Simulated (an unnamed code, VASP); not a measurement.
**Cross-check of MoSeS (twisted Janus MoSSe bilayer, 87.80 deg) between VASP and the unnamed code**

One calculation is typed for both programs; each brings its own data sets. How far apart do they land? The cell is taken from a series of runs on this material, whose earlier steps may have relaxed, scaled, displaced or heated it; both programs get it as it stands.

Calculated with the unnamed code; plane waves, with VASP 6.6.1 beside it; PBE.

### Step 1. The structure

The cell holds 78 atoms: 26 Mo, 26 S and 26 Se. Its edges and angles: a = 11.610 Å, b = 11.610 Å, c = 21.660 Å, α = 90.0°, β = 90.0°, γ = 120.0°. It derives from MoSeS (Janus MoSSe). As first built, before any earlier steps moved the atoms or strained the cell (in the runner's words): Janus MoSSe (a = 3.22 A) under Janus MoSSe (a = 3.22 A), bilayer, commensurate cell of 13 unit cells a layer, twist 87.80 deg; facing atoms 3.2 A apart;; flat layers, displaced by a Gaussian of 0.01 A Then every atom was moved at random, 0.02 A r.m.s. a Cartesian component (hydrogen 0.6 of that). Vacuum lies along c.

### Step 2. The unnamed code: single point, PBE

The unnamed code runs on its default PAW (the set named soft_2) files.

A single point takes one fixed geometry, so differences don't come from the geometry; what else differs is listed under the comparison.

Input file input.yaml:

```yaml
crystal:
  lattice:
    - [11.6099, 0.0, 0.0]
    - [-5.80495, 10.05447, 0.0]
    - [0.0, 0.0, 21.66]
  atoms:
    - { symbol: Mo, position: [0.12845, 0.18105, 0.35639] }
    - { symbol: S, position: [0.18023, 0.05365, 0.42721] }
    - { symbol: Se, position: [0.17859, 0.05693, 0.27689] }
    - { symbol: Mo, position: [0.20275, 0.48291, 0.35538] }
    - { symbol: S, position: [0.25298, 0.35678, 0.42586] }
    - { symbol: Se, position: [0.25631, 0.36057, 0.27833] }
    - { symbol: Mo, position: [0.2835, 0.79606, 0.35677] }
    - { symbol: S, position: [0.33404, 0.66486, 0.42707] }
    - { symbol: Se, position: [0.33379, 0.6666, 0.2762] }
    - { symbol: Mo, position: [0.35819, 0.10158, 0.35553] }
    - { symbol: S, position: [0.40671, 0.97418, 0.42692] }
    - { symbol: Se, position: [0.41153, 0.97448, 0.27831] }
    - { symbol: Mo, position: [0.43308, 0.40919, 0.3555] }
    - { symbol: S, position: [0.48728, 0.28099, 0.42715] }
    - { symbol: Se, position: [0.48607, 0.28112, 0.27801] }
    - { symbol: Mo, position: [0.51302, 0.71748, 0.3575] }
    - { symbol: S, position: [0.566, 0.58884, 0.42311] }
    - { symbol: Se, position: [0.56349, 0.58999, 0.27598] }
    - { symbol: Mo, position: [0.58808, 0.02624, 0.35496] }
    - { symbol: S, position: [0.6366, 0.89505, 0.42613] }
    - { symbol: Se, position: [0.64014, 0.89678, 0.27658] }
    - { symbol: Mo, position: [0.66701, 0.33452, 0.35464] }
    - { symbol: S, position: [0.71968, 0.20147, 0.42555] }
    - { symbol: Se, position: [0.71671, 0.20483, 0.27674] }
    - { symbol: Mo, position: [0.74706, 0.64205, 0.35324] }
    - { symbol: S, position: [0.78926, 0.51116, 0.42637] }
    - { symbol: Se, position: [0.79455, 0.51037, 0.27659] }
    - { symbol: Mo, position: [0.82253, 0.95149, 0.3543] }
    - { symbol: S, position: [0.87444, 0.82194, 0.42719] }
    - { symbol: Se, position: [0.87486, 0.82124, 0.27883] }
    - { symbol: Mo, position: [0.89659, 0.25426, 0.35438] }
    - { symbol: S, position: [0.9504, 0.13005, 0.42398] }
    - { symbol: Se, position: [0.94783, 0.12759, 0.27599] }
    - { symbol: Mo, position: [0.97268, 0.56057, 0.35394] }
    - { symbol: S, position: [0.02169, 0.435, 0.4266] }
    - { symbol: Se, position: [0.02434, 0.43932, 0.27633] }
    - { symbol: Mo, position: [0.05233, 0.87508, 0.3553] }
    - { symbol: S, position: [0.10308, 0.74253, 0.42525] }
    - { symbol: Se, position: [0.1033, 0.7425, 0.27877] }
    - { symbol: Mo, position: [0.83617, 0.84216, 0.65308] }
    - { symbol: S, position: [0.78713, 0.66079, 0.72289] }
    - { symbol: Se, position: [0.78853, 0.66373, 0.5767] }
    - { symbol: Mo, position: [0.9159, 0.61178, 0.65259] }
    - { symbol: S, position: [0.86303, 0.4266, 0.72308] }
    - { symbol: Se, position: [0.86494, 0.43599, 0.57454] }
    - { symbol: Mo, position: [0.1494, 0.92047, 0.65367] }
    - { symbol: S, position: [0.09579, 0.73816, 0.72279] }
    - { symbol: Se, position: [0.09753, 0.73644, 0.57199] }
    - { symbol: Mo, position: [0.76135, 0.07234, 0.65175] }
    - { symbol: S, position: [0.7135, 0.89544, 0.72182] }
    - { symbol: Se, position: [0.71048, 0.89288, 0.57345] }
    - { symbol: Mo, position: [0.99541, 0.38125, 0.6504] }
    - { symbol: S, position: [0.9399, 0.20255, 0.72287] }
    - { symbol: Se, position: [0.93756, 0.19681, 0.57379] }
    - { symbol: Mo, position: [0.22518, 0.68634, 0.65365] }
    - { symbol: S, position: [0.17106, 0.51344, 0.72326] }
    - { symbol: Se, position: [0.16939, 0.50828, 0.57357] }
    - { symbol: Mo, position: [0.45773, 0.99812, 0.65197] }
    - { symbol: S, position: [0.40314, 0.81959, 0.72354] }
    - { symbol: Se, position: [0.40363, 0.8163, 0.57398] }
    - { symbol: Mo, position: [0.06903, 0.15191, 0.65128] }
    - { symbol: S, position: [0.01701, 0.97068, 0.72388] }
    - { symbol: Se, position: [0.02016, 0.96857, 0.57438] }
    - { symbol: Mo, position: [0.30054, 0.45659, 0.65151] }
    - { symbol: S, position: [0.25625, 0.28193, 0.72364] }
    - { symbol: Se, position: [0.24644, 0.27691, 0.57352] }
    - { symbol: Mo, position: [0.52889, 0.76444, 0.65244] }
    - { symbol: S, position: [0.47934, 0.58468, 0.72262] }
    - { symbol: Se, position: [0.48094, 0.58772, 0.57406] }
    - { symbol: Mo, position: [0.37966, 0.22873, 0.65571] }
    - { symbol: S, position: [0.32454, 0.04758, 0.72288] }
    - { symbol: Se, position: [0.32709, 0.0482, 0.57293] }
    - { symbol: Mo, position: [0.61055, 0.53569, 0.65027] }
    - { symbol: S, position: [0.55875, 0.35643, 0.72404] }
    - { symbol: Se, position: [0.55962, 0.35479, 0.57339] }
    - { symbol: Mo, position: [0.68737, 0.30246, 0.65336] }
    - { symbol: S, position: [0.6372, 0.12409, 0.72317] }
    - { symbol: Se, position: [0.63344, 0.12298, 0.57226] }
kpoints:
  mp_grid: { grid: [1, 1, 1] }
hamiltonian:
  xc: pbe
scf:
  occupations: { method: fermi_dirac, width: 0.05 }
output:
  forces: true
  eigenvalues: true
  populations: true
```

Run with:

```bash
> dft run input.yaml --threads 4 --pin off --max-ram 8192MiB --backend cpu --events-out ev --progress --plain --runs-dir out
```

Numbers of over 12 decimals in the logs are rounded to 6 here.

The program printed:

```text
Engine: dft, aarch64-unknown-linux-gnu
Pseudopotentials: kind: paw
Pseudopotential: Mo, paw, valence charge 14, recommended cutoff 420 eV (normal), Mo.paw
Pseudopotential: S, paw, valence charge 6, recommended cutoff 420 eV (normal), S.paw
Pseudopotential: Se, paw, valence charge 16, recommended cutoff 420 eV (normal), Se.paw
Functional definition: PBE
  parameter kappa = 0.804
  parameter beta = 0.066725
  exchange = pbe_x(kappa = kappa, mu = beta*pi^2/3)
  correlation = pbe_c(beta = beta)
Crystal: 78 atoms, lattice volume = 2528.402 Å³
Basis set: ecut = 420 eV, 49423 PW (Γ), exchange–correlation on 160×160×300 points (8 copies of the dense FFT grid, shifted against one another)
Bands: 562, of which v1, the nominal top of the filled ones, is band 468 counted from 1 (467 counted from 0)
Symmetry: 1 space group operations
Space group: P1 (ITA 1), of the structure as read, at distance tolerance 1.4e-4 Å
k-points: 1
Non-local potential: Mo, projectors of the file, l = 0: 3, l = 1: 2, l = 2: 2, l = 3: 1
Non-local potential: S, projectors of the file, l = 0: 2, l = 1: 2, l = 2: 2
Non-local potential: Se, projectors of the file, l = 0: 2, l = 1: 2, l = 2: 3, l = 3: 1
PAW form: soft (Blöchl's): semilocal exchange-correlation on the pseudo side does not see the compensation charge
PAW one-centre angular grid: Mo, 590 points (default); XC on 64 Gauss nodes
PAW one-centre angular grid: S, 110 points (default); XC on 64 Gauss nodes
PAW one-centre angular grid: Se, 590 points (default); XC on 64 Gauss nodes
Initial density: superposition of atomic densities (neutral atoms: chi_scale 0, normalization atom), corrected by the library's trained network
Initial wavefunctions: pseudopotential atomic-orbital guess
Functional: x = pbe(κ = 0.804, μ = 0.219515), c = pbe(β = 0.066725)
SCF iter   1: F=—  HF=-294565.896014 eV  |F-HF|=—  |Δ(HF+E_count)|=         —  Δρ=4.55e-3  dr2=1.52e0  ethr=1.77e-3  ⟨swp⟩=7.0  Hψ=2182  notcnv=0  defer=10
preconditioner: auto → Resta (q_TF=auto, 2.312 Å⁻¹)  ε∞=5.2  [insulator: Δε(μ)=1.273 eV  Ē_g=7.819 eV  σ=0.050 eV  W_gap=1.00  n_scr=524 (ndim 8)  ℏωp=16.0 eV  f_vac=0.414  D(μ)=0.00/eV (n_scr^D=0)  ε∞_Penn≈5.2  vacuum switching on, ρ_ref=4.4e-3 e/Å³]
SCF iter   2: F=—  HF=-294565.920484 eV  |F-HF|=—  |Δ(HF+E_count)|=   2.45e-2  Δρ=2.69e-3  dr2=3.43e-1  ethr=1.62e-4  ⟨swp⟩=2.0  Hψ=827  notcnv=0  defer=44
SCF iter   3: F=—  HF=-294565.919671 eV  |F-HF|=—  |Δ(HF+E_count)|=   8.14e-4  Δρ=1.57e-3  dr2=8.15e-2  ethr=3.66e-5  ⟨swp⟩=4.0  Hψ=714  notcnv=0  defer=44
SCF iter   4: F=—  HF=-294565.939414 eV  |F-HF|=—  |Δ(HF+E_count)|=   1.97e-2  Δρ=1.24e-3  dr2=1.11e-1  ethr=8.71e-6  ⟨swp⟩=2.0  Hψ=762  notcnv=0  defer=44
SCF iter   5: F=—  HF=-294565.929784 eV  |F-HF|=—  |Δ(HF+E_count)|=   9.63e-3  Δρ=2.30e-4  dr2=3.67e-3  ethr=8.71e-6  ⟨swp⟩=2.0  Hψ=656  notcnv=0  defer=44
SCF iter   6: F=—  HF=-294565.929598 eV  |F-HF|=—  |Δ(HF+E_count)|=   1.85e-4  Δρ=1.73e-4  dr2=1.64e-3  ethr=3.92e-7  ⟨swp⟩=2.0  Hψ=751  notcnv=0  defer=44
SCF iter   7: F=—  HF=-294565.929526 eV  |F-HF|=—  |Δ(HF+E_count)|=   7.23e-5  Δρ=8.32e-5  dr2=3.51e-4  ethr=1.75e-7  ⟨swp⟩=2.0  Hψ=693  notcnv=0  defer=44
SCF iter   8: F=—  HF=-294565.929541 eV  |F-HF|=—  |Δ(HF+E_count)|=   1.54e-5  Δρ=5.05e-5  dr2=1.33e-4  ethr=3.75e-8  ⟨swp⟩=2.0  Hψ=693  notcnv=0  defer=44
SCF iter   9: F=—  HF=-294565.929530 eV  |F-HF|=—  |Δ(HF+E_count)|=   1.12e-5  Δρ=2.45e-5  dr2=2.90e-5  ethr=1.42e-8  ⟨swp⟩=3.0  Hψ=675  notcnv=0  defer=44
SCF iter  10: F=—  HF=-294565.931222 eV  |F-HF|=—  |Δ(HF+E_count)|=   1.69e-3  Δρ=1.05e-5  dr2=5.59e-6  ethr=3.10e-9  ⟨swp⟩=2.0  Hψ=688  notcnv=0  defer=44
SCF iter  11: F=—  HF=-294565.931224 eV  |F-HF|=—  |Δ(HF+E_count)|=   2.37e-6  Δρ=4.93e-6  dr2=1.45e-6  ethr=5.97e-10  ⟨swp⟩=2.0  Hψ=751  notcnv=0  defer=44
SCF iter  12: F=—  HF=-294565.931225 eV  |F-HF|=—  |Δ(HF+E_count)|=   6.45e-7  Δρ=3.23e-6  dr2=4.66e-7  ethr=1.55e-10  ⟨swp⟩=2.0  Hψ=700  notcnv=0  defer=44
SCF iter  13: F=—  HF=-294565.931225 eV  |F-HF|=—  |Δ(HF+E_count)|=   1.64e-7  Δρ=1.87e-6  dr2=1.90e-7  ethr=4.98e-11  ⟨swp⟩=2.0  Hψ=700  notcnv=0  defer=44
SCF iter  14: F=-294565.931225 eV  HF=-294565.931225 eV  |F-HF|=6.69e-9  |Δ(HF+E_count)|=   4.12e-8  Δρ=7.69e-7  dr2=3.01e-8  ethr=1.07e-11  ⟨swp⟩=12.0  Hψ=2016  notcnv=0
SCF 1 converged in 14 iterations: F = -294565.931225 eV  dr2 = 3.01e-8
  greatest PAW one-centre occupation: 1.000 electrons in one spin orbital (limit 2), on the Se atom at site 41 (counted from 0), in its partial waves of l = 2
SCF converged after 14 iterations
Free energy (F): -294565.931225 eV
Harris-Foulkes:  -294565.931225 eV  (|F-HF|=6.69e-9)
Internal energy: -294565.931172 eV  (E = F + TS)
E sigma→0 (E₀):  -294565.931199 eV
Entropy (-TS):   -0.000052 eV (-0.001 meV/atom)
Fermi energy:    5.172018 eV
--- Per-component energies (eV) ---
  E_band       = -19293.306515
  E_kinetic    = 17376.342151
[...]
atom  53  S      0.32471073     0.02397852    -0.10170729
  atom  54  Se     0.10272178     0.47029859    -0.41346502
  atom  55  Mo    -0.59317873     0.73879497    -0.76378507
  atom  56  S      0.65010014    -0.87836320     0.16597421
  atom  57  Se     0.62363059     0.15451554    -0.38819627
  atom  58  Mo    -0.58095745    -0.22811163     0.16872771
  atom  59  S      0.25360621    -0.14189488     0.14431122
  atom  60  Se    -0.15029490     0.07651276    -0.05386605
  atom  61  Mo     0.52195851    -0.41308028     1.04433109
  atom  62  S      0.09697484     0.19621476    -0.19807416
  atom  63  Se    -0.26573210     0.07940589     0.11124966
  atom  64  Mo    -0.37950943     0.39072492     0.50337557
  atom  65  S     -0.93711325    -0.23940213     0.17013178
  atom  66  Se     0.59996173     0.01959321     0.18245531
  atom  67  Mo     0.52728420     0.40544132     0.33158749
  atom  68  S      0.11538349     0.04056830    -0.06205209
  atom  69  Se    -0.12225133    -0.24494258    -0.34055752
  atom  70  Mo     0.00682189    -0.16521910    -1.86000478
  atom  71  S      0.56062516     0.02406963     0.55358092
  atom  72  Se    -0.00975442     0.18665878     0.55588867
  atom  73  Mo    -0.52117016    -0.52972300     1.42825456
  atom  74  S      0.25964103     0.20202747    -0.01406093
  atom  75  Se    -0.15790732    -0.12796112     0.40558291
  atom  76  Mo    -0.55318908    -0.06366467    -0.51563337
  atom  77  S     -0.24119321    -0.11074031     0.24033933
  atom  78  Se     0.02116110     0.17034384     0.25669589
  max |Σ_I F_I| component: 1.92e-4 eV/Å
--- Band table (eV) ---
  k-point 0: bands = [... 464 lower, 4.2399, 4.2703, 4.2999, 4.6327, 5.7656, 5.7869, 5.8033, 5.8129, ... 90 higher]
--- Löwdin populations: 78 sites ---
  site symbol       q [e]
     0     Mo     13.7504
     1      S      6.0742
     2     Se     16.0234
     3     Mo     13.7313
     4      S      6.0439
     5     Se     15.9945
     6     Mo     13.7279
     7      S      6.0828
     8     Se     16.0392
     9     Mo     13.7345
    10      S      6.0655
    11     Se     16.0036
    12     Mo     13.7360
    13      S      6.0821
    14     Se     16.0099
    15     Mo     13.7213
    16      S      6.0473
    17     Se     16.0352
    18     Mo     13.7347
    19      S      6.0747
    20     Se     16.0278
    21     Mo     13.7321
    22      S      6.0704
    23     Se     16.0151
[...]
70      S      6.0512
    71     Se     16.0353
    72     Mo     13.7372
    73      S      6.0707
    74     Se     16.0294
    75     Mo     13.7270
    76      S      6.0537
    77     Se     16.0195
  spilling = 0.005165 (of n_electrons = 936.000000)
```

Run time: 79 s. Hardware: 4 threads of Arm Neoverse V1, shared host; peak memory 3.7 GiB.

Reading the cycles: dr2 is the Hartree energy of the density residual (eV), the measure of convergence; HF is the Harris–Foulkes estimate of the energy, which meets the free energy F at convergence.

(Part 1 of 2 ends here.)

[Lines on the potential files, build, host, timing and source positions are cut from VASP's logs without a mark.]

[Logs are printed without paths, hosts, clocks, repeated set-up lines and the standing remarks that a program may print on its own settings, such as how far it seeks lower states.]

[Hosts, paths, dates, database ids (printed as entryN), source tags and the programs' standing remarks are cut or masked in the printed files.]

[VASP runs that did not converge can be left out without a line of their own.]
